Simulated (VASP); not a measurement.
Calculation: r2SCAN meta-GGA, VASP's PBE PAW potentials (set 64) (plane waves; VASP).

A VASP calculation is set up with these files.

**KPOINTS**
```
Automatic mesh
0
Gamma
8 8 5
0 0 0
```

### INCAR
```
# general
SYSTEM =PtTe2
PREC   =Accurate
ENCUT  =400
LREAL  =F
LASPH  =T

# electronic loop
EDIFF  =1E-6
NELM   =100
ALGO   =Normal
LMAXMIX=6
LMIXTAU=T

# smearing
ISMEAR =1
SIGMA  =0.1

# functional
METAGGA=R2SCAN

# ions
IBRION =2
NSW    =60
ISIF   =3
EDIFFG =-0.02

# output
LWAVE  =F
LCHARG =F
```

POSCAR:
```
PtTe2
1
    2.0255204330    -3.5083039189    -0.0000000000
    2.0255204330     3.5083039189    -0.0000000000
    0.0000000000    -0.0000000000     5.4619827962
Te Pt
2 1
Direct
  0.3333330000   0.6666670000   0.2491086889
  0.6666670000   0.3333330000   0.7508913111
  0.0000000000   0.0000000000   0.0000000000
```

POTCAR, in this order: Te Pt (PBE.64 set). Program: vasp_std.

The run wrote:

### OUTCAR
```
 ion  position               nearest neighbor table
   1  0.333  0.667  0.249-   3 2.71   3 2.71   3 2.71   2 3.59   2 3.59   2 3.59   2 3.60   2 3.60
                             2 3.60
   2  0.667  0.333  0.751-   3 2.71   3 2.71   3 2.71   1 3.59   1 3.59   1 3.59   1 3.60   1 3.60
                             1 3.60
   3  0.000  0.000  0.000-   1 2.71   2 2.71   2 2.71   1 2.71   2 2.71   1 2.71
  LATTYP: Found a hexagonal cell.
 ALAT       =     4.0510405345
 C/A-ratio  =     1.3482913216
 Subroutine PRICEL returns:
 Original cell was already a primitive cell.
 Subroutine GETGRP returns: Found 12 space group operations
The static configuration has the point symmetry D_3d.
The dynamic configuration has the point symmetry D_3d.
 Subroutine INISYM returns: Found 12 space group operations
 Subroutine IBZKPT returns following result:
 Found     40 irreducible k-points:

 Following reciprocal coordinates:
            Coordinates               Weight
  0.000000  0.000000  0.000000      1.000000
  0.125000  0.000000  0.000000      6.000000
  0.250000  0.000000  0.000000      6.000000
  0.375000  0.000000  0.000000      6.000000
  0.500000  0.000000  0.000000      3.000000
  0.125000  0.125000  0.000000      6.000000
  0.250000  0.125000  0.000000     12.000000
  0.375000  0.125000  0.000000     12.000000
  0.250000  0.250000  0.000000      6.000000
  0.375000  0.250000  0.000000      6.000000
  0.000000  0.000000  0.200000      2.000000
  0.125000  0.000000  0.200000      6.000000
  0.000000  0.125000  0.200000      6.000000
  0.250000  0.000000  0.200000      6.000000
  0.000000  0.250000  0.200000      6.000000
  0.375000  0.000000  0.200000      6.000000
  0.000000  0.375000  0.200000      6.000000
  0.500000  0.000000  0.200000      6.000000
  0.125000  0.125000  0.200000     12.000000
  0.250000  0.125000  0.200000     12.000000
 -0.125000  0.375000  0.200000     12.000000
  0.375000  0.125000  0.200000     12.000000
 -0.125000  0.500000  0.200000     12.000000
  0.250000  0.250000  0.200000     12.000000
  0.375000  0.250000  0.200000     12.000000
  0.000000  0.000000  0.400000      2.000000
  0.125000  0.000000  0.400000      6.000000
  0.000000  0.125000  0.400000      6.000000
  0.250000  0.000000  0.400000      6.000000
  0.000000  0.250000  0.400000      6.000000
  0.375000  0.000000  0.400000      6.000000
  0.000000  0.375000  0.400000      6.000000
  0.500000  0.000000  0.400000      6.000000
  0.125000  0.125000  0.400000     12.000000
  0.250000  0.125000  0.400000     12.000000
 -0.125000  0.375000  0.400000     12.000000
  0.375000  0.125000  0.400000     12.000000
 -0.125000  0.500000  0.400000     12.000000
  0.250000  0.250000  0.400000     12.000000
  0.375000  0.250000  0.400000     12.000000
   k-points           NKPTS =     40   k-points in BZ     NKDIM =     40   number of bands    NBANDS=     15
   number of dos      NEDOS =    301   number of ions     NIONS =      3
   total plane-waves  NPLWV =  28224
   dimension x,y,z NGX =    28 NGY =   28 NGZ =   36
   dimension x,y,z NGXF=    56 NGYF=   56 NGZF=   72
   ions per type =               2   1
   PREC   = accura    normal or accurate (medium, high low for compatibility)
   ISTART =      0    job   : 0-new  1-cont  2-samecut
   ICHARG =      2    charge: 1-file 2-atom 10-const
   ISPIN  =      1    spin polarized calculation?
   LNONCOLLINEAR =      F non collinear calculations
   LSORBIT =      F    spin-orbit coupling
   INIWAV =      1    electr: 0-lowe 1-rand  2-diag
   ENCUT  =  400.0 eV  29.40 Ry    5.42 a.u.   6.61  6.61  8.91*2*pi/ulx,y,z
   NELM   =    100;   NELMIN=  2; NELMDL= -5     # of ELM steps
...
```

### OSZICAR
```
       N       E                     dE             d eps       ncg     rms          rms(c)
DAV:   1    -0.564394283057E+00   -0.56439E+00   -0.82729E+03  1224   0.103E+03
DAV:   2    -0.105323981600E+03   -0.10476E+03   -0.10271E+03  1551   0.197E+02
DAV:   3    -0.108922519754E+03   -0.35985E+01   -0.35585E+01  1396   0.401E+01
DAV:   4    -0.108967788838E+03   -0.45269E-01   -0.45244E-01  1657   0.482E+00
DAV:   5    -0.108968334413E+03   -0.54558E-03   -0.54557E-03  1487   0.431E-01    0.122E+01
DAV:   6    -0.104735588573E+03    0.42327E+01   -0.43502E+00  1256   0.207E+01    0.899E+00
DAV:   7    -0.103533581189E+03    0.12020E+01   -0.83595E-01  1221   0.965E+00    0.431E+00
DAV:   8    -0.103556354200E+03   -0.22773E-01   -0.27770E-01  1298   0.335E+00    0.110E+00
DAV:   9    -0.103622632247E+03   -0.66278E-01   -0.73025E-02  1221   0.247E+00    0.498E-01
DAV:  10    -0.103644209448E+03   -0.21577E-01   -0.20176E-02  1389   0.114E+00    0.207E-01
DAV:  11    -0.103641029957E+03    0.31795E-02   -0.63705E-03  1256   0.767E-01    0.145E-01
DAV:  12    -0.103644988816E+03   -0.39589E-02   -0.52174E-03  1235   0.677E-01    0.691E-02
DAV:  13    -0.103645594354E+03   -0.60554E-03   -0.80207E-04  1242   0.234E-01    0.173E-02
DAV:  14    -0.103645677444E+03   -0.83090E-04   -0.10302E-04  1431   0.865E-02    0.156E-02
DAV:  15    -0.103645690490E+03   -0.13045E-04   -0.78607E-06  1298   0.272E-02    0.104E-02
DAV:  16    -0.103645691101E+03   -0.61121E-06   -0.19279E-06   943   0.149E-02
   1 F= -.10364569E+03 E0= -.10364595E+03  d E =-.103646E+03
       N       E                     dE             d eps       ncg     rms          rms(c)
DAV:   1    -0.103646867710E+03   -0.11772E-02   -0.26717E-02  1228   0.135E+00    0.203E-01
DAV:   2    -0.103646022455E+03    0.84525E-03   -0.54561E-03  1228   0.749E-01    0.161E-01
DAV:   3    -0.103645878432E+03    0.14402E-03   -0.54805E-04  1277   0.240E-01    0.550E-02
DAV:   4    -0.103645848923E+03    0.29509E-04   -0.21334E-04  1368   0.946E-02    0.208E-02
DAV:   5    -0.103645861318E+03   -0.12394E-04   -0.21694E-05  1410   0.434E-02    0.208E-02
DAV:   6    -0.103645856608E+03    0.47099E-05   -0.43928E-06  1262   0.180E-02    0.997E-03
DAV:   7    -0.103645858427E+03   -0.18195E-05   -0.71553E-06  1263   0.237E-02    0.464E-03
DAV:   8    -0.103645860862E+03   -0.24350E-05   -0.95074E-07   782   0.991E-03    0.108E-03
DAV:   9    -0.103645860741E+03    0.12144E-06   -0.41292E-08   600   0.176E-03
   2 F= -.10364586E+03 E0= -.10364611E+03  d E =-.169640E-03
       N       E                     dE             d eps       ncg     rms          rms(c)
DAV:   1    -0.103645864888E+03   -0.40259E-05   -0.94251E-05  1228   0.800E-02    0.121E-02
DAV:   2    -0.103645861472E+03    0.34164E-05   -0.20161E-05  1228   0.455E-02    0.981E-03
DAV:   3    -0.103645860979E+03    0.49272E-06   -0.19902E-06   699   0.148E-02
   3 F= -.10364586E+03 E0= -.10364611E+03  d E =-.169878E-03
       N       E                     dE             d eps       ncg     rms          rms(c)
DAV:   1    -0.103646167554E+03   -0.30608E-03   -0.17010E-02  1242   0.953E-01    0.129E-01
DAV:   2    -0.103645972716E+03    0.19484E-03   -0.50450E-04  1298   0.158E-01    0.440E-02
DAV:   3    -0.103645973996E+03   -0.12801E-05   -0.96194E-05  1417   0.687E-02    0.317E-02
DAV:   4    -0.103645959284E+03    0.14712E-04   -0.30149E-05  1291   0.483E-02    0.107E-02
DAV:   5    -0.103645972137E+03   -0.12853E-04   -0.87569E-06  1284   0.269E-02    0.491E-03
DAV:   6    -0.103645972139E+03   -0.24995E-08   -0.17063E-06  1042   0.101E-02
   4 F= -.10364597E+03 E0= -.10364621E+03  d E =-.111160E-03
```

OUTCAR:
```
------------------------ aborting loop because EDIFF is reached ----------------------------------------
  FORCE on cell =-STRESS in cart. coord.  units (eV):
  Direction    XX          YY          ZZ          XY          YZ          ZX
  --------------------------------------------------------------------------------------
  Total       -0.0051222     -0.0051222      0.0147147      0.0000000      0.0000000      0.0000000
  in kB       -0.1055666     -0.1055666      0.3032635      0.0000000      0.0000000      0.0000000
  external PRESSURE =       0.0307101 kB  Pullay stress =       0.0000000 kB
  volume of cell :       77.74
      direct lattice vectors                 reciprocal lattice vectors
     2.023378276 -3.504593596  0.000000000     0.247111480 -0.142669895 -0.000000000
     2.023378276  3.504593596 -0.000000000     0.247111480  0.142669895 -0.000000000
     0.000000000  0.000000000  5.481486127     0.000000000  0.000000000  0.182432278
 POSITION                                       TOTAL-FORCE (eV/Angst)
 -----------------------------------------------------------------------------------
      2.02338      1.16820      1.36645        -0.000000     -0.000000     -0.018462
      2.02338     -1.16820      4.11504         0.000000      0.000000      0.018462
      2.02338     -3.50459      0.00000         0.000000     -0.000000      0.000000
 -----------------------------------------------------------------------------------
    total drift:                                0.000000     -0.000000     -0.000000
  FREE ENERGIE OF THE ION-ELECTRON SYSTEM (eV)
  ---------------------------------------------------
  free  energy   TOTEN  =      -103.6459721393 eV

  energy  without entropy=     -103.6466748584  energy(sigma->0) =     -103.64620638

 reached required accuracy - stopping structural energy minimisation
```
(Selected blocks of OUTCAR.)

### CONTCAR
```
PtTe2
   1.00000000000000
     2.0233782763689141   -3.5045935959915879    0.0000000000000000
     2.0233782763689141    3.5045935959915879   -0.0000000000000000
     0.0000000000000000    0.0000000000000000    5.4814861267110961
  Te              Pt
     2     1
Direct
     0.3333330000000032    0.6666669999999968    0.2492843383630309
     0.6666669999999968    0.3333330000000032    0.7507156616369691
     1.0000000000000000    0.0000000000000000    0.0000000000000000
```

The compound is PtTe2 in the 1T layered structure. This run relaxes it. Symmetry was kept, so distortions that lower it aren't found. The start is the result of an earlier pass.
